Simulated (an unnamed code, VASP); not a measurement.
# TiCl2 (2H-TiCl2 monolayer) in two plane-wave programs, part 2 of 2

Aim: how closely do two programs agree when they are given the same cell, functional and k mesh? Of the first pair: The structure shown is the start of the unnamed-code relaxation below; VASP solves that cell, so the two are compared at the walk's first step.

VASP 6.6.1 and the unnamed code.

So far: The structure; the unnamed code: relaxation, PBE with D3(BJ); VASP: single point, PBE with D3(BJ), start cell, pair 1.

## (3) VASP: single point, PBE with D3(BJ), start cell, pair 1 (continued)

Level of this step: PBE with D3(BJ), no spin polarisation; plane waves and PAW (Cl, Ti_sv) (VASP).

Numbers of over 12 decimals in the logs are rounded to 6 here.

OUTCAR, selected parts (step 3):

```text
ion  position               nearest neighbor table
   1  0.333  0.667  0.456-   3 2.56   3 2.56   3 2.56
   2  0.333  0.667  0.544-   3 2.56   3 2.56   3 2.56
   3  0.000  0.000  0.500-   1 2.56   2 2.56   1 2.56   2 2.56   1 2.56   2 2.56

  LATTYP: Found a hexagonal cell.
 ALAT       =     3.3765600000
 C/A-ratio  =    11.1410909328

 Subroutine GETGRP returns: Found 12 space group operations
 (whereof 12 operations were pure point group operations)

The static configuration has the point symmetry D_3h.

 Found     19 irreducible k-points:

   k-points           NKPTS =     19   k-points in BZ     NKDIM =     19   number of bands    NBANDS=     19

   dimension x,y,z NGX =    24 NGY =   24 NGZ =  250
   dimension x,y,z NGXF=    48 NGYF=   48 NGZF=  500

   ENCUT  =  400.0 eV  29.40 Ry    5.42 a.u.   5.51  5.51 61.35*2*pi/ulx,y,z

   NELECT =      26.0000    total number of electrons

 k-points in reciprocal lattice and weights: Automatic mesh
   0.00000000  0.00000000  0.00000000       0.007
   0.08333333  0.00000000  0.00000000       0.042
   0.16666667  0.00000000  0.00000000       0.042
   0.25000000  0.00000000  0.00000000       0.042
   0.33333333  0.00000000  0.00000000       0.042
   0.41666667  0.00000000  0.00000000       0.042
   0.50000000  0.00000000  0.00000000       0.021
   0.08333333  0.08333333  0.00000000       0.042
   0.16666667  0.08333333  0.00000000       0.083
[...]
0.33333333  0.25000000  0.00000000       0.083
   0.33333333  0.33333333  0.00000000       0.014

 dipolmoment           0.000000      0.000000     -0.000000 electrons x Angstroem

 average (electrostatic) potential at core
       1 -99.9499       2 -99.9499       3 -84.6420

 E-fermi :  -2.5045

 k-point     1 :       0.0000    0.0000    0.0000
  band No.  band energies     occupation
    ...
      9      -6.6534      2.00000
     10      -6.6534      2.00000
     11      -6.3554      2.00000
     12      -6.3554      2.00000
     13      -3.0549      1.99997
     14      -2.0251      0.00014
     15      -2.0251      0.00014
     16      -1.7055      0.00000
     17      -1.7055      0.00000
     18      -0.1158      0.00000
    ...

 k-point     2 :       0.0833    0.0000    0.0000
  band No.  band energies     occupation
    ...
      9      -6.9191      2.00000
     10      -6.6660      2.00000
     11      -6.5504      2.00000
     12      -6.4317      2.00000
     13      -3.0755      1.99998
     14      -2.0463      0.00021
     15      -1.9984      0.00008
     16      -1.7137      0.00000
     17      -1.6412      0.00000
     18       0.1626      0.00000
    ...

 k-point     3 :       0.1667    0.0000    0.0000
  band No.  band energies     occupation
    ...
      9      -7.4543      2.00000
     10      -6.9900      2.00000
     11      -6.7032      2.00000
     12      -6.6266      2.00000
     13      -3.1698      2.00000
     14      -2.0309      0.00015
     15      -1.9091      0.00001
     16      -1.6741      0.00000
     17      -1.4841      0.00000
     18       0.7967      0.00000
    ...

 Edisp (eV)   -0.67191

  Total      -3.09846    -3.09846    -3.19552     0.00000     0.00000     0.00000
  in kB     -13.36519   -13.36519   -13.78385     0.00000     0.00000     0.00000
  external pressure =      -13.50 kB  Pullay stress =        0.00 kB

  energy-cutoff  :      400.00
  volume of cell :      371.43
      direct lattice vectors                 reciprocal lattice vectors
     3.376560000  0.000000000  0.000000000     0.296159405  0.170987697  0.000000000
    -1.688280000  2.924187000  0.000000000     0.000000000  0.341975394  0.000000000
     0.000000000  0.000000000 37.618562000     0.000000000  0.000000000  0.026582622

 POSITION                                       TOTAL-FORCE (eV/Angst)
 -----------------------------------------------------------------------------------
     -0.00000      1.94946     17.15000         0.000000      0.000000      0.937068
     -0.00000      1.94946     20.46856        -0.000000      0.000000     -0.937068
      0.00000      0.00000     18.80928         0.000000     -0.000000      0.000000
 -----------------------------------------------------------------------------------
    total drift:                                0.000000      0.000002     -0.000000

  FREE ENERGIE OF THE ION-ELECTRON SYSTEM (eV)
  ---------------------------------------------------
  free  energy   TOTEN  =       -16.5967547953 eV

  energy  without entropy=      -16.5967050829  energy(sigma->0) =      -16.59672994

 vacuum level on the upper side and lower side of the slab         1.669         1.669

 total charge
# of ion       s       p       d       tot
------------------------------------------
    1        1.601   3.504   0.000   5.106
    2        1.601   3.504   0.000   5.106
    3        2.116   6.078   1.880  10.073
--------------------------------------------------
tot          5.319  13.087   1.880  20.285

[... 3 further parts left out ...]
```

This run has no spin polarisation, so a moment on Ti, if there is one, isn't seen.

## (4) Side by side

Known differences besides the potentials themselves: the unnamed code cuts the interaction across the vacuum, VASP repeats the sheet with a dipole correction (LDIPOL); the cutoff is 420 eV in the unnamed code and 400 eV in VASP. Total energies have different zeros and are not compared.

Forces (eV/Å; atoms numbered as in POSCAR):

| atom | unnamed code x, y, z | VASP x, y, z |
| --- | --- | --- |
| Cl1 | 0.000, 0.000, 0.954 | 0.000, 0.000, 0.937 |
| Cl2 | 0.000, 0.000, -0.954 | 0.000, 0.000, -0.937 |
| Ti3 | 0.000, 0.000, 0.000 | 0.000, 0.000, 0.000 |

The forces differ by 7.9 meV/Å r.m.s., which is 1.8 % of the r.m.s. force of 0.442 eV/Å (both taken over all components). Where the cell holds vacuum, a pressure given here is an average over it and none of the material.

## (5) the unnamed code: relaxation, PBE with D3(BJ)

This run makes the geometry at which the two programs are then compared.

The structure compared here is the end of the unnamed-code relaxation.

This is the run of step 2 again, met here at its other cell.

## (6) VASP: single point, PBE with D3(BJ), relaxed cell, pair 2

The same cell, functional, mesh and smearing now go to VASP, with its own data sets.

File INCAR:

```
SYSTEM = TiCl2
PREC = Accurate
ENCUT = 400
EDIFF = 1E-06
NELM = 120
ISMEAR = -1
SIGMA = 0.05
LREAL = .FALSE.
ALGO = Normal
GGA = PE
IVDW = 12
NBANDS = 19
LASPH = .TRUE.
LORBIT = 11
LWAVE = .FALSE.
LCHARG = .FALSE.
ISIF = 2
LDIPOL = .TRUE.
IDIPOL = 3
DIPOL = 0.5 0.5 0.5
LVHAR = .TRUE.
GGA_COMPAT = .FALSE.
EFERMI = MIDGAP
NELMDL = -8
```

File POSCAR:

```
TiCl2
1.0
    3.2384163229      0.0000000000      0.0000000000
   -1.6192081614      2.8045508037      0.0000000000
    0.0000000000      0.0000000000     37.6185624536
Cl Ti
2 1
Direct
    0.3333333333      0.6666666667      0.4578462508
    0.3333333333      0.6666666667      0.5421537492
    0.0000000000      0.0000000000      0.5000000000
```

File KPOINTS:

```
Automatic mesh
0
Gamma
12 12 1
0 0 0
```

PAW data sets: Cl and Ti_sv (PBE family, release 64).

The run is started by

```sh
> mpirun -np 1 vasp_std
```

Output:

```text
[... set-up lines as in an earlier step ...]
 entering main loop
       N       E                     dE             d eps       ncg     rms          rms(c)
DAV:   1     0.205370895906E+03    0.20537E+03   -0.10354E+04   898   0.842E+02
DAV:   2     0.163353735510E+02   -0.18904E+03   -0.18202E+03  1003   0.237E+02
DAV:   3    -0.160877995249E+02   -0.32423E+02   -0.32274E+02  1178   0.944E+01
DAV:   4    -0.174028126638E+02   -0.13150E+01   -0.13098E+01   995   0.189E+01
[...]
DAV:  25    -0.160541288065E+02   -0.34495E-05   -0.10467E-07   641   0.884E-04    0.247E-04
DAV:  26    -0.160541303600E+02   -0.15535E-05   -0.37233E-08   532   0.533E-04    0.405E-04
DAV:  27    -0.160541307946E+02   -0.43458E-06   -0.60979E-09   496   0.292E-04
   1 F= -.16799750E+02 E0= -.16799745E+02  d E =-.977780E-05
```

Parts of OUTCAR (step 6):

```text
 Edisp (eV)   -0.74562

  Total      -0.04390    -0.04390    -0.01119    -0.00000    -0.00000     0.00000
  in kB      -0.20586    -0.20586    -0.05247    -0.00000    -0.00000     0.00000
  external pressure =       -0.15 kB  Pullay stress =        0.00 kB

 POSITION                                       TOTAL-FORCE (eV/Angst)
 -----------------------------------------------------------------------------------
     -0.00000      1.86970     17.22352        -0.000000     -0.000000     -0.028783
     -0.00000      1.86970     20.39504        -0.000000      0.000000      0.028783
      0.00000      0.00000     18.80928         0.000000      0.000000      0.000000
 -----------------------------------------------------------------------------------
    total drift:                                0.000000     -0.000000     -0.000000

  FREE ENERGIE OF THE ION-ELECTRON SYSTEM (eV)
  ---------------------------------------------------
  free  energy   TOTEN  =       -16.7997499947 eV

  energy  without entropy=      -16.7997402169  energy(sigma->0) =      -16.79974511

[... 1 part as in an earlier step ...]

[... 2 further parts left out ...]
[key lines of the parts left out:]
E-fermi :  -2.0061
```

## (7) Differences

Both answers:

| quantity | unnamed code | VASP | difference |
| --- | --- | --- | --- |
| gap on the k mesh (eV) | 0.930 | 0.929 | +0.001 |

The largest component of a force difference here is 27 meV/Å. A gap on the mesh is an upper bound, since the band edges may lie between its points. Where the cell holds vacuum, a pressure given here is an average over it and none of the material.

## (8) Results

* r.m.s. force difference (single point, PBE with D3(BJ), start cell, pair 1): 1.8 % of the r.m.s. force
* r.m.s. force difference (single point, PBE with D3(BJ), relaxed cell, pair 2): 13 meV/Å

In words: The r.m.s. force difference is 13 meV/Å (single point, PBE with D3(BJ), relaxed cell, pair 2), beyond the 12 meV/Å picked in this series as the mark of a large difference. What causes the difference of the single point, PBE with D3(BJ), relaxed cell, pair 2 pair stays open here. Such differences can come from data sets, numerical settings and the points named under the comparisons, not from the functional's error against experiment.

[Lines on the potential files, build, host, timing and source positions are cut from VASP's logs without a mark.]

[Logs are printed without paths, hosts, clocks, repeated set-up lines and the standing remarks that a program may print on its own settings, such as how far it seeks lower states.]

[Hosts, paths, dates, database ids (printed as entryN), source tags and the programs' standing remarks are cut or masked in the printed files.]

[VASP runs that did not converge can be left out without a line of their own.]
